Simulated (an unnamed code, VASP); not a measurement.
# GeS (honeycomb GeS, 1 layer): VASP beside the unnamed code

One calculation is typed for both programs; each brings its own data sets. How far apart do they land? Of the first pair: The structure shown is the start of the unnamed-code relaxation below; VASP solves that cell, so the two are compared at the walk's first step.

Main program and level: unnamed code; plane waves, with VASP 6.6.1 beside it; PBE.

### Step 1. The structure

The cell holds 2 atoms: 1 S and 1 Ge. Its edges and angles: a = 3.490 Å, b = 3.490 Å, c = 16.360 Å, α = 90.0°, β = 90.0°, γ = 120.0°. Vacuum lies along c.

### Step 2. The unnamed code: relaxation, PBE

The unnamed code runs on its default PAW (the set named soft_2) files.

The two programs are compared at the cell with which this relaxation starts, whose forces are those of its first step.

input.yaml

```yaml
crystal:
  lattice:
    - [3.49, 0.0, 0.0]
    - [-1.745, 3.0224286592, 0.0]
    - [0.0, 0.0, 16.36]
  atoms:
    - { symbol: S, position: [0.6666666667, 0.3333333333, 0.4584352078] }
    - { symbol: Ge, position: [0.3333333333, 0.6666666667, 0.5415647922] }
kpoints:
  mp_grid: { grid: [12, 12, 1] }
hamiltonian:
  xc: pbe
scf:
  occupations: { method: fermi_dirac, width: 0.05 }
  convergence: { dr2_threshold: 1.0e-08 }
efield:
  axis: 3
  dipole_correction: true
  ramp_position: 0.97
  ramp_width: 0.04
relax:
  f_tol: 0.01
  cell: { fix: [c, alpha, beta] }
output:
  write_potential: true
  write_density: true
  volumetric_format: npy
```

Started as:

```console
$ dft run input.yaml --threads 2 --pin off --max-ram 4096MiB --backend cpu --events-out ev --progress --plain --runs-dir out
```

Numbers of over 12 decimals in the logs are rounded to 6 here.

Log:

```text
Warning: relax.cell: scf.convergence.dr2_threshold = 1e-8 eV is looser than the 2e-10 eV advised for a relaxation that steers and ends on the stress (1e-10 eV for each atom of the cell: 2). What an SCF threshold leaves in a stress goes as its square root, and in the free energy as the threshold itself, and one threshold admits the most on a small cell: [figures from the program's tests cut] Set scf.convergence.dr2_threshold to 2e-10 eV or tighter. The threshold is an SCF's pass mark: one that does not reach it within its budget of iterations ends unconverged, or closes short of it on a stop that the run arms, and scf.convergence.dr2_threshold's page says what that costs each kind of run
Engine: dft, aarch64-unknown-linux-gnu
Pseudopotentials: kind: paw
Pseudopotential: S, paw, valence charge 6, recommended cutoff 420 eV (normal), S.paw
Pseudopotential: Ge, paw, valence charge 14, recommended cutoff 420 eV (normal), Ge.paw
Functional definition: PBE
  parameter kappa = 0.804
  parameter beta = 0.066725
  exchange = pbe_x(kappa = kappa, mu = beta*pi^2/3)
  correlation = pbe_c(beta = beta)
Crystal: 2 atoms, lattice volume = 172.570 Å³
Basis set: ecut = 420 eV, 3349 PW (Γ), exchange–correlation on 48×48×240 points (8 copies of the dense FFT grid, shifted against one another)
Bands: 14, of which v1, the nominal top of the filled ones, is band 10 counted from 1 (9 counted from 0)
Symmetry: 6 space group operations
Space group: P3m1 (ITA 156), of the structure as read, at distance tolerance 5.6e-5 Å
k-points: 19 of 144 (time reversal used)
Non-local potential: S, projectors of the file, l = 0: 2, l = 1: 2, l = 2: 2
Non-local potential: Ge, projectors of the file, l = 0: 2, l = 1: 2, l = 2: 3, l = 3: 1
PAW form: soft (Blöchl's): semilocal exchange-correlation on the pseudo side does not see the compensation charge
PAW one-centre angular grid: S, 110 points (default); XC on 64 Gauss nodes
PAW one-centre angular grid: Ge, 590 points (default); XC on 64 Gauss nodes
Initial density: superposition of atomic densities (neutral atoms: chi_scale 0, normalization atom), corrected by the library's trained network
Initial wavefunctions: pseudopotential atomic-orbital guess
Functional: x = pbe(κ = 0.804, μ = 0.219515), c = pbe(β = 0.066725)
SCF iter   1: F=—  HF=-5197.473098 eV  |F-HF|=—  |Δ(HF+E_count)|=         —  Δρ=1.28e-3  dr2=4.88e-3  ethr=1.77e-3  p=0.076 e·Å  D=7.93e-2 V/Å  ΔV_dip=-1.30 eV  dr2_dipole=1.36e-3  V_vac-E_F(+/−)=4.28/5.57 eV  ⟨swp⟩=6.7  Hψ=1702  notcnv=0
efield: sawtooth ramp at fractional position 0.9700 (set: `efield.ramp_position`, or a place that a band, a saddle search or an elastic batch's reference lends), width 0.0400; the density the first Hamiltonian is built on has a dipole p = 0.076 e·Å; the dipole correction subtracts the counter field D = 7.93e-2 V/Å, which shifts the + side's vacuum level by -1.30 eV against the − side's; the planar-averaged density in the ramp window peaks in size at 1.1e-4 e/Å³
preconditioner: auto → none  [insulator: Δε(μ)=2.535 eV  Ē_g=9.880 eV  σ=0.050 eV  W_gap=1.00  n_scr=8 (ndim 8)  ℏωp=8.9 eV  f_vac=0.680  D(μ)=0.00/eV (n_scr^D=0)  ε∞_Penn≈1.8]
SCF iter   2: F=—  HF=-5197.474152 eV  |F-HF|=—  |Δ(HF+E_count)|=   1.05e-3  Δρ=9.27e-4  dr2=6.67e-3  ethr=2.44e-5  p=0.050 e·Å  D=5.25e-2 V/Å  ΔV_dip=-0.86 eV  dr2_dipole=5.93e-4  V_vac-E_F(+/−)=4.52/5.38 eV  ⟨swp⟩=2.9  Hψ=673  notcnv=0
SCF iter   3: F=—  HF=-5197.474853 eV  |F-HF|=—  |Δ(HF+E_count)|=   7.01e-4  Δρ=8.61e-4  dr2=7.74e-3  ethr=2.44e-5  p=0.061 e·Å  D=6.38e-2 V/Å  ΔV_dip=-1.04 eV  dr2_dipole=2.55e-3  V_vac-E_F(+/−)=4.41/5.45 eV  ⟨swp⟩=2.2  Hψ=401  notcnv=0
SCF iter   4: F=—  HF=-5197.473642 eV  |F-HF|=—  |Δ(HF+E_count)|=   1.21e-3  Δρ=2.59e-4  dr2=1.15e-4  ethr=2.44e-5  p=0.050 e·Å  D=5.24e-2 V/Å  ΔV_dip=-0.86 eV  dr2_dipole=4.35e-5  V_vac-E_F(+/−)=4.49/5.35 eV  ⟨swp⟩=2.0  Hψ=316  notcnv=0
SCF iter   5: F=—  HF=-5197.473840 eV  |F-HF|=—  |Δ(HF+E_count)|=   1.98e-4  Δρ=5.81e-5  dr2=5.81e-6  ethr=5.76e-7  p=0.044 e·Å  D=4.63e-2 V/Å  ΔV_dip=-0.76 eV  dr2_dipole=7.89e-8  V_vac-E_F(+/−)=4.53/5.28 eV  ⟨swp⟩=2.0  Hψ=404  notcnv=0
SCF iter   6: F=—  HF=-5197.473854 eV  |F-HF|=—  |Δ(HF+E_count)|=   1.41e-5  Δρ=1.04e-5  dr2=2.07e-7  ethr=2.90e-8  p=0.044 e·Å  D=4.60e-2 V/Å  ΔV_dip=-0.75 eV  dr2_dipole=8.75e-9  V_vac-E_F(+/−)=4.53/5.28 eV  ⟨swp⟩=3.1  Hψ=546  notcnv=0
SCF iter   7: F=—  HF=-5197.473854 eV  |F-HF|=—  |Δ(HF+E_count)|=   9.19e-8  Δρ=3.09e-6  dr2=1.60e-8  ethr=1.04e-9  p=0.044 e·Å  D=4.60e-2 V/Å  ΔV_dip=-0.75 eV  dr2_dipole=1.85e-11  V_vac-E_F(+/−)=4.53/5.28 eV  ⟨swp⟩=2.0  Hψ=456  notcnv=0
[...]
SCF iter   3: F=—  HF=-5197.473993 eV  |F-HF|=—  |Δ(HF+E_count)|=   1.16e-5  Δρ=2.92e-5  dr2=5.75e-6  ethr=9.59e-8  p=0.043 e·Å  D=4.50e-2 V/Å  ΔV_dip=-0.74 eV  dr2_dipole=1.15e-6  V_vac-E_F(+/−)=4.54/5.27 eV  ⟨swp⟩=2.0  Hψ=318  notcnv=0
SCF iter   4: F=—  HF=-5197.473999 eV  |F-HF|=—  |Δ(HF+E_count)|=   5.84e-6  Δρ=1.01e-5  dr2=1.28e-7  ethr=2.87e-8  p=0.043 e·Å  D=4.52e-2 V/Å  ΔV_dip=-0.74 eV  dr2_dipole=1.04e-8  V_vac-E_F(+/−)=4.53/5.27 eV  ⟨swp⟩=1.7  Hψ=287  notcnv=0
SCF iter   5: F=-5197.473999 eV  HF=-5197.473999 eV  |F-HF|=3.44e-10  |Δ(HF+E_count)|=   1.17e-8  Δρ=2.44e-6  dr2=4.51e-9  ethr=5.00e-11  p=0.043 e·Å  D=4.52e-2 V/Å  ΔV_dip=-0.74 eV  dr2_dipole=1.25e-10  V_vac-E_F(+/−)=4.53/5.27 eV  ⟨swp⟩=7.6  Hψ=1724  notcnv=0
SCF 3 converged in 5 iterations: F = -5197.473999 eV  dr2 = 4.51e-9
relax step   3: F+E_penalty+E_count = -5197.47399919 eV  Δ(F+E_penalty+E_count) = -4.580e-5 eV  max|allowed force component| = 1.630e-3 eV/Å  Δτ_max = 0.0014 Å  P = -0.007 GPa  Ω = 172.626 Å³  energy of the carried Pulay correction = -1.627e-6 eV  fix = [c, alpha, beta]  reactions: c -0.002 GPa  (5 SCF iters, accepted)
Initial wavefunctions: pseudopotential atomic-orbital guess (no wavefunctions were taken with the density)
iter 1 solved again at ethr=3.15e-7 eV; its pass at ethr=3.10e-3 eV (dr2=6.30e-5 eV) is discarded
SCF iter   1: F=—  HF=-5197.472069 eV  |F-HF|=—  |Δ(HF+E_count)|=         —  Δρ=1.04e-4  dr2=4.43e-7  ethr=3.15e-7  p=0.043 e·Å  D=4.52e-2 V/Å  ΔV_dip=-0.74 eV  dr2_dipole=1.64e-9  V_vac-E_F(+/−)=4.53/5.27 eV  ⟨swp⟩=3.5  Hψ=2432  notcnv=0
efield: sawtooth ramp at fractional position 0.9700 (set: `efield.ramp_position`, or a place that a band, a saddle search or an elastic batch's reference lends), width 0.0400; the density the first Hamiltonian is built on has a dipole p = 0.043 e·Å; the dipole correction subtracts the counter field D = 4.52e-2 V/Å, which shifts the + side's vacuum level by -0.74 eV against the − side's; the planar-averaged density in the ramp window peaks in size at 1.4e-5 e/Å³
preconditioner: auto → none  [insulator: Δε(μ)=2.519 eV  Ē_g=9.911 eV  σ=0.050 eV  W_gap=1.00  n_scr=8 (ndim 8)  ℏωp=8.9 eV  f_vac=0.680  D(μ)=0.00/eV (n_scr^D=0)  ε∞_Penn≈1.8]
SCF iter   2: F=—  HF=-5197.473277 eV  |F-HF|=—  |Δ(HF+E_count)|=   1.21e-3  Δρ=5.21e-5  dr2=1.24e-7  ethr=2.22e-9  p=0.043 e·Å  D=4.52e-2 V/Å  ΔV_dip=-0.74 eV  dr2_dipole=1.42e-9  V_vac-E_F(+/−)=4.53/5.27 eV  ⟨swp⟩=3.4  Hψ=565  notcnv=0
SCF iter   3: F=—  HF=-5197.473887 eV  |F-HF|=—  |Δ(HF+E_count)|=   6.10e-4  Δρ=1.53e-5  dr2=5.17e-8  ethr=6.18e-10  p=0.043 e·Å  D=4.52e-2 V/Å  ΔV_dip=-0.74 eV  dr2_dipole=6.67e-9  V_vac-E_F(+/−)=4.53/5.27 eV  ⟨swp⟩=3.2  Hψ=458  notcnv=0
SCF iter   4: F=—  HF=-5197.473987 eV  |F-HF|=—  |Δ(HF+E_count)|=   1.00e-4  Δρ=5.39e-6  dr2=2.20e-7  ethr=2.59e-10  p=0.043 e·Å  D=4.52e-2 V/Å  ΔV_dip=-0.74 eV  dr2_dipole=5.15e-8  V_vac-E_F(+/−)=4.53/5.27 eV  ⟨swp⟩=3.4  Hψ=445  notcnv=0  recentre
SCF iter   5: F=—  HF=-5197.473966 eV  |F-HF|=—  |Δ(HF+E_count)|=   2.10e-5  Δρ=6.72e-6  dr2=2.23e-8  ethr=2.59e-10  p=0.043 e·Å  D=4.52e-2 V/Å  ΔV_dip=-0.74 eV  dr2_dipole=4.34e-9  V_vac-E_F(+/−)=4.53/5.27 eV  ⟨swp⟩=2.3  Hψ=329  notcnv=0
SCF iter   6: F=-5197.474000 eV  HF=-5197.473997 eV  |F-HF|=3.61e-6  |Δ(HF+E_count)|=   3.03e-5  Δρ=1.48e-6  dr2=1.37e-9  ethr=5.00e-11  p=0.043 e·Å  D=4.52e-2 V/Å  ΔV_dip=-0.74 eV  dr2_dipole=2.39e-10  V_vac-E_F(+/−)=4.53/5.27 eV  ⟨swp⟩=9.4  Hψ=1837  notcnv=0
SCF 4 converged in 6 iterations: F = -5197.474000 eV  dr2 = 1.37e-9
relax step   4: F+E_penalty+E_count = -5197.47400024 eV  Δ(F+E_penalty+E_count) = -1.053e-6 eV  max|allowed force component| = 1.644e-3 eV/Å  Δτ_max = 0.0000 Å  P = -0.007 GPa  Ω = 172.626 Å³  fix = [c, alpha, beta]  reactions: c -0.002 GPa  stress off target by 9.32e-3 GPa on what of the cell is left free  SCF on the basis re-selected at this cell (its energy is not comparable with the rows above)  (6 SCF iters)
basis re-selected at this cell: Δ(F+E_penalty+E_count) = -1.053e-6 eV, ΔP = -0.000 GPa vs the last step (what re-selecting the basis moved, of the pressure what is left beyond the Pulay correction that the steps carried, after the strain that the cell walked since its last selection, with what the two solves' SCF thresholds leave and, on support functions, any second-order correction that the steps lacked; it is no m [...]
WARN: The input density's exchange-correlation potential varies sharply where the density is thin. Do not read a vacuum level from v_tot or v_xc, or from such a field of the output density. On a cell that repeats whose density bears no net charge and no dipole along the vacuum's axis use v_es (v_loc + v_h of the components); under efield.dipole_correction with no amplitude use v_es + v_field, which holds any external [...]
SCF converged after 6 iterations
Free energy (F): -5197.474000 eV
Harris-Foulkes:  -5197.473997 eV  (|F-HF|=3.61e-6)
Internal energy: -5197.474000 eV  (E = F + TS)
E sigma→0 (E₀):  -5197.474000 eV
Fermi energy:    -1.831778 eV
Dipole field:    D = 0.045191 V/Å  (p = 0.043112 e·Å, saw-weighted, corrected)
Work function:   Φ+ = 4.5339 eV   Φ− = 5.2732 eV
Levels:          The Fermi level and band energies are counted from a zero that moves with the ramp; work functions are not
--- Per-component energies (eV) ---
  E_band       = -344.872605
  E_kinetic    = 215.163684
  E_local      = -9013.517076  (includes V_loc(G=0)·N_el)
  E_nonlocal   = 443.740553
  E_hartree    = 4235.437648
  E_xc         = -171.575085
  E_vxc        = -150.285763  (∫ρ·V_xc dr)
  E_paw        = -2616.139553  (= ΣΔE_a)
  E_vpaw       = -310.459613  (= ΣTr[D̂ρ^β])
  E_aug_tail   = 0.000303  (compensation charges beyond the density's cutoff)
  E_efield     = 0.000974  (sawtooth field / dipole correction)
  E_vefield    = -0.390833  (∫n·V_field dr)
  E_ewald      = 1709.414552
  E_smearing   = -0.000000  (= −TS)
  E_closure    = 0.000000  (closes the sum)
  Σ components = -5197.474000   (vs F -5197.474000, Δ=0.00e0)
--- Forces (eV/Å), atoms counted from 1 ---
  atom   1  S      0.00000000     0.00000000     0.00164199
  atom   2  Ge     0.00000000    -0.00000000    -0.00164697
  max |Σ_I F_I| component: 4.97e-6 eV/Å
--- Stress (GPa, compression-positive) ---
       -0.009318      -0.000000       0.000000
       -0.000000      -0.009318       0.000000
        0.000000       0.000000      -0.002000
  P = ⅓ Tr σ = -0.0069 GPa (-0.069 kbar)
--- Band table (eV; the first three rows and the last of 19) ---
  k-point 0: bands = [... 6 lower, -9.2776, -3.5059, -3.5059, -3.3960, -0.0698, 2.0814, 2.0814, 2.4248]
  k-point 1: bands = [... 6 lower, -9.2435, -4.1054, -3.6299, -3.3002, 0.2839, 1.8384, 2.2039, 2.5660]
  k-point 2: bands = [... 6 lower, -9.1832, -5.1576, -3.9351, -3.1908, 0.3010, 1.8433, 2.4473, 2.9630]
  k-point 18: bands = [... 6 lower, -10.3270, -7.0967, -5.2850, -3.8073, -0.4199, 1.7731, 2.7416, 5.9254]
--- Relaxed structure (3 steps of the walk, 3 accepted, 1 SCFs on fresh bases) ---
  F+E_penalty+E_count = -5197.47400024 eV   max|allowed force component| = 1.644e-3 eV/Å   (the final SCF, on the basis selected at the relaxed cell)
  cell:  # Å, volume = 172.6261 Å³
    - [3.490569, 0.0, 0]
    - [-1.745284, 3.022921, 0]
    - [0, 0, 16.36]
  atoms:
    - { symbol: S, position: [0.666667, 0.333333, 0.458591] }
    - { symbol: Ge, position: [0.333333, 0.666667, 0.541409] }
```

The job ended after 6.4 s (2 threads of Arm Neoverse V2, shared host; peak memory 0.39 GiB).

The column dr2 measures how far the density is from self-consistency, as an energy; F and HF (Harris–Foulkes) agree once it is small.

### Step 3. VASP: single point, PBE, start cell, pair 1

The same cell, functional, mesh and smearing now go to VASP, with its own data sets.

Lines of VASP's logs that name or quote its potential files are left out.

INCAR

```
SYSTEM = GeS
PREC = Accurate
ENCUT = 410
EDIFF = 1E-06
NELM = 120
ISMEAR = -1
SIGMA = 0.05
LREAL = .FALSE.
ALGO = Normal
GGA = PE
NBANDS = 16
LORBIT = 11
LWAVE = .FALSE.
LCHARG = .FALSE.
ISIF = 2
LDIPOL = .TRUE.
IDIPOL = 3
DIPOL = 0.5 0.5 0.5
LVHAR = .TRUE.
LASPH = .TRUE.
GGA_COMPAT = .FALSE.
EFERMI = MIDGAP
NELMDL = -8
```

POSCAR

```
GeS
1.0
    3.4900000000      0.0000000000      0.0000000000
   -1.7450000000      3.0224290000      0.0000000000
    0.0000000000      0.0000000000     16.3600000000
S Ge
1 1
Direct
    0.6666666115      0.3333332230      0.4584352078
    0.3333332782      0.6666665563      0.5415647922
```

KPOINTS

```
Automatic mesh
0
Gamma
12 12 1
0 0 0
```

Potentials, in the order of the species: S and Ge_d (PBE family, release 64).

Started as:

```console
$ mpirun -np 1 vasp_std
```

Log:

```text
[banner, memory and clock lines left out]
running    1 mpi-ranks, on    1 nodes
 distrk:  each k-point on    1 cores,    1 groups
 distr:  one band on    1 cores,    1 groups

 POSCAR found type information on POSCAR S Ge
 POSCAR found :  2 types and       2 ions
 LDA part: xc-table for (Slater+PW92), standard interpolation
 POSCAR, INCAR and KPOINTS ok, starting setup
 FFT: planning ... GRIDC
 FFT: planning ... GRID_SOFT
 FFT: planning ... GRID
 WAVECAR not read
 entering main loop
       N       E                     dE             d eps       ncg     rms          rms(c)
DAV:   1     0.123636156337E+03    0.12364E+03   -0.87645E+03   616   0.121E+03
DAV:   2     0.766889230029E+01   -0.11597E+03   -0.11292E+03   744   0.279E+02
DAV:   3    -0.876559551429E+01   -0.16434E+02   -0.16383E+02   800   0.104E+02
DAV:   4    -0.925812425141E+01   -0.49253E+00   -0.49244E+00   744   0.208E+01
DAV:   5    -0.928699281027E+01   -0.28869E-01   -0.28868E-01   944   0.505E+00
DAV:   6    -0.928730245201E+01   -0.30964E-03   -0.30964E-03   904   0.421E-01
DAV:   7    -0.928731477997E+01   -0.12328E-04   -0.12328E-04   984   0.757E-02
DAV:   8    -0.928731521721E+01   -0.43724E-06   -0.43723E-06   824   0.133E-02    0.633E+00
DAV:   9    -0.907061405440E+01    0.21670E+00   -0.97150E-01   968   0.556E+00    0.467E+00
DAV:  10    -0.905826497825E+01    0.12349E-01   -0.17459E-01   704   0.258E+00    0.107E+00
DAV:  11    -0.905685093603E+01    0.14140E-02   -0.25285E-02   840   0.981E-01    0.231E-01
DAV:  12    -0.905631769619E+01    0.53324E-03   -0.25601E-03   816   0.322E-01    0.104E-01
DAV:  13    -0.905623674068E+01    0.80956E-04   -0.90945E-04   800   0.172E-01    0.629E-02
DAV:  14    -0.905622343029E+01    0.13310E-04   -0.12405E-04   752   0.766E-02    0.220E-02
DAV:  15    -0.905620249099E+01    0.20939E-04   -0.84838E-05   752   0.471E-02    0.955E-03
DAV:  16    -0.905621322225E+01   -0.10731E-04   -0.11349E-05   800   0.186E-02    0.816E-03
DAV:  17    -0.905626827039E+01   -0.55048E-04   -0.21968E-05   624   0.173E-02    0.926E-03
DAV:  18    -0.905629524319E+01   -0.26973E-04   -0.23489E-06   576   0.567E-03    0.407E-03
DAV:  19    -0.905632544033E+01   -0.30197E-04   -0.24971E-06   592   0.587E-03    0.268E-03
DAV:  20    -0.905634226914E+01   -0.16829E-04   -0.63226E-07   584   0.321E-03    0.119E-03
DAV:  21    -0.905635219305E+01   -0.99239E-05   -0.45788E-07   568   0.212E-03    0.775E-04
DAV:  22    -0.905635684266E+01   -0.46496E-05   -0.24104E-07   544   0.131E-03    0.129E-03
DAV:  23    -0.905635880673E+01   -0.19641E-05   -0.13121E-07   536   0.920E-04    0.344E-04
DAV:  24    -0.905635936579E+01   -0.55906E-06   -0.23939E-08   608   0.581E-04
   1 F= -.90563594E+01 E0= -.90563594E+01  d E =-.706878E-11
```

(Continued in part 2 of 2.)

[Lines on the potential files, build, host, timing and source positions are cut from VASP's logs without a mark.]

[Logs are printed without paths, hosts, clocks, repeated set-up lines and the standing remarks that a program may print on its own settings, such as how far it seeks lower states.]

[Hosts, paths, dates, database ids (printed as entryN), source tags and the programs' standing remarks are cut or masked in the printed files.]

[VASP runs that did not converge can be left out without a line of their own.]
